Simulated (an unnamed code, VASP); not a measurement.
# ZnGaNO (GaN/ZnO(10-10) interface) in two plane-wave programs, part 2 of 2

Aim: how closely do two programs agree when they are given the same cell, functional and k mesh? Of the first pair: The structure shown is the start of the unnamed-code relaxation below; VASP solves that cell, so the two are compared at the walk's first step.

VASP 6.6.1 and the unnamed code.

So far. Step 3 (VASP: single point, PBEsol, start cell, pair 1): The run ends at a pressure of 0.80 GPa, with forces up to 0.70 eV/Å.

## Step 6: VASP: single point, PBEsol, cell relaxed in part, pair 2

Level of this step: PBEsol; plane waves and PAW (Ga_d, N, Zn, O) (VASP).

The same cell, functional, mesh and smearing now go to VASP, with its own data sets.

Contents of INCAR:

```
SYSTEM = ZnGaNO
PREC = Accurate
ENCUT = 600
EDIFF = 1E-06
NELM = 120
ISMEAR = -1
SIGMA = 0.01
LREAL = Auto
ALGO = Normal
GGA = PS
NBANDS = 208
LORBIT = 11
LWAVE = .FALSE.
LCHARG = .FALSE.
ISIF = 2
LASPH = .TRUE.
GGA_COMPAT = .FALSE.
EFERMI = MIDGAP
KPAR = 4
```

Contents of POSCAR:

```
ZnGaNO
1.0
    3.1890000000      0.0000000000      0.0000000000
    0.0000000000      5.1850000000      0.0000000000
    0.0000000000      0.0000000000     27.9140094969
Ga N Zn O
10 10 10 10
Direct
    0.0000000000      0.9992830789      0.0015701940
    0.5000000000      0.4911066082      0.0331061395
    0.5000000000      0.9925400008      0.0988135393
    0.0000000000      0.4914294346      0.1319087153
    0.0000000000      0.9918941735      0.1973707795
    0.5000000000      0.4918941735      0.2305450954
    0.5000000000      0.9914294346      0.2960071596
    0.0000000000      0.4925400007      0.3291023356
    0.0000000000      0.9911066082      0.3948097355
    0.5000000000      0.4992830789      0.4263456809
    0.0000000000      0.3687533481      0.0015060027
    0.5000000000      0.8679522368      0.0324283558
    0.5000000000      0.3687380076      0.0993686395
    0.0000000000      0.8684229039      0.1313997017
    0.0000000000      0.3685469648      0.1978410292
    0.5000000000      0.8685469648      0.2300748457
    0.5000000000      0.3684229039      0.2965161732
    0.0000000000      0.8687380076      0.3285472355
    0.0000000000      0.3679522367      0.3954875191
    0.5000000000      0.8687533482      0.4264098723
    0.5000000000      0.9960627219      0.4923785574
    0.0000000000      0.5100229920      0.5280511991
    0.0000000000      0.0097010187      0.5957904206
    0.5000000000      0.5107642900      0.6293862472
    0.5000000000      0.0105660663      0.6971784495
    0.0000000000      0.5105660663      0.7307374254
    0.0000000000      0.0107642900      0.7985296276
    0.5000000000      0.5097010187      0.8321254543
    0.5000000000      0.0100229920      0.8998646758
    0.0000000000      0.4960627219      0.9355373175
    0.5000000000      0.3871896785      0.4921695566
    0.0000000000      0.8898833654      0.5295718754
    0.0000000000      0.3906151186      0.5944849441
    0.5000000000      0.8906881431      0.6305494960
    0.5000000000      0.3908398484      0.6960797309
    0.0000000000      0.8908398484      0.7318361440
    0.0000000000      0.3906881431      0.7973663790
    0.5000000000      0.8906151186      0.8334309308
    0.5000000000      0.3898833654      0.8983439995
    0.0000000000      0.8871896785      0.9357463183
```

Contents of KPOINTS:

```
Automatic mesh
0
Gamma
10 6 1
0 0 0
```

The projector-augmented-wave data sets are Ga_d, N, Zn and O (PBE family, release 64).

Launch:

```sh
$ mpirun -np 4 vasp_std
```

The program printed:

```text
[banner, memory and clock lines left out]
running    4 mpi-ranks, on    1 nodes
[...]
[... a notice as in an earlier step ...]

 LDA part: xc-table for (Slater+PW92), standard interpolation
 POSCAR, INCAR and KPOINTS ok, starting setup
[...]
entering main loop
       N       E                     dE             d eps       ncg     rms          rms(c)
DAV:   1     0.656637319607E+04    0.65664E+04   -0.15288E+05 10376   0.322E+03
DAV:   2     0.156805104058E+04   -0.49983E+04   -0.47063E+04  9984   0.971E+02
DAV:   3     0.214650780432E+02   -0.15466E+04   -0.14645E+04 11360   0.358E+02
DAV:   4    -0.231157156591E+03   -0.25262E+03   -0.24551E+03 11072   0.146E+02
[...]
DAV:  17    -0.228373191052E+03   -0.37052E-05   -0.70854E-05 13928   0.487E-02    0.115E-02
DAV:  18    -0.228373193094E+03   -0.20422E-05   -0.24730E-05 11336   0.451E-02    0.618E-03
DAV:  19    -0.228373193312E+03   -0.21805E-06   -0.38324E-06  9424   0.186E-02
   1 F= -.22837319E+03 E0= -.22837319E+03  d E =-.222367E-19
```

Parts of OUTCAR (step 6):

```text
  Total        2.2978894      2.8193618      0.8314950      0.0000000      0.0000000      0.0000000
  in kB        7.9765336      9.7866915      2.8863215      0.0000000      0.0000000      0.0000000
  external PRESSURE =       6.8831822 kB  Pullay stress =       0.0000000 kB

 POSITION                                       TOTAL-FORCE (eV/Angst)
 -----------------------------------------------------------------------------------
      0.00000      5.18128      0.04383         0.000000      0.016662      0.027693
      1.59450      2.54639      0.92413         0.000000     -0.001756     -0.011257
      1.59450      5.14632      2.75828         0.000000      0.001518      0.000420
      0.00000      2.54806      3.68210         0.000000     -0.000983     -0.002037
      0.00000      5.14297      5.50941         0.000000      0.000062     -0.000453
      1.59450      2.55047      6.43544         0.000000      0.000062      0.000453
      1.59450      5.14056      8.26275         0.000000     -0.000983      0.002037
      0.00000      2.55382      9.18657         0.000000      0.001518     -0.000420
      0.00000      5.13889     11.02072         0.000000     -0.001756      0.011257
      1.59450      2.58878     11.90102         0.000000      0.016662     -0.027693
      0.00000      1.91199      0.04204         0.000000     -0.021897      0.060199
      1.59450      4.50033      0.90521         0.000000     -0.002678     -0.001636
      1.59450      1.91191      2.77378         0.000000      0.000348      0.005864
      0.00000      4.50277      3.66789         0.000000      0.000036      0.000756
[...]
-----------------------------------------------------------------------------------
    total drift:                                0.000000      0.005251     -0.000122

  FREE ENERGIE OF THE ION-ELECTRON SYSTEM (eV)
  ---------------------------------------------------
  free  energy   TOTEN  =      -228.3731933119 eV

  energy  without entropy=     -228.3731933119  energy(sigma->0) =     -228.37319331

[... 1 part as in an earlier step ...]

[... 2 further parts left out ...]
[key lines of the parts left out:]
E-fermi :   3.7620
```

The run ends at a pressure of 0.69 GPa, with forces up to 0.064 eV/Å.

## Step 7: Side by side

What differs besides the data sets and the points named for the pairs above, as far as they apply: the cutoff is 420 eV in the unnamed code and 600 eV in VASP (PREC = Accurate, projectors in real space). Total energies have different zeros and are not compared.

Compared:

| quantity | unnamed code | VASP | difference |
| --- | --- | --- | --- |
| pressure (GPa) | 0.43 | 0.69 | -0.26 |
| gap on the k mesh (eV) | 0.817 | 0.819 | -0.002 |

The largest component of a force difference here is 55 meV/Å. A gap on the mesh is an upper bound, since the band edges may lie between its points.

## Step 8: Summary of results

```json
{"r.m.s. force difference (single point, PBEsol, start cell, pair 1)": "11 meV/Å", "difference in gap on the k mesh (single point, PBEsol, cell relaxed in part, pair 2)": "-0.0020 eV", "r.m.s. force difference (single point, PBEsol, cell relaxed in part, pair 2)": "10 meV/Å"}
```

In words: The r.m.s. force difference is 11 meV/Å (single point, PBEsol, start cell, pair 1), within the 12 meV/Å picked in this series as the mark of a large difference. Such differences can come from data sets, numerical settings and the points named under the comparisons, not from the functional's error against experiment.

[Lines on the potential files, build, host, timing and source positions are cut from VASP's logs without a mark.]

[Logs are printed without paths, hosts, clocks, repeated set-up lines and the standing remarks that a program may print on its own settings, such as how far it seeks lower states.]

[Hosts, paths, dates, database ids (printed as entryN), source tags and the programs' standing remarks are cut or masked in the printed files.]

[VASP runs that did not converge can be left out without a line of their own.]
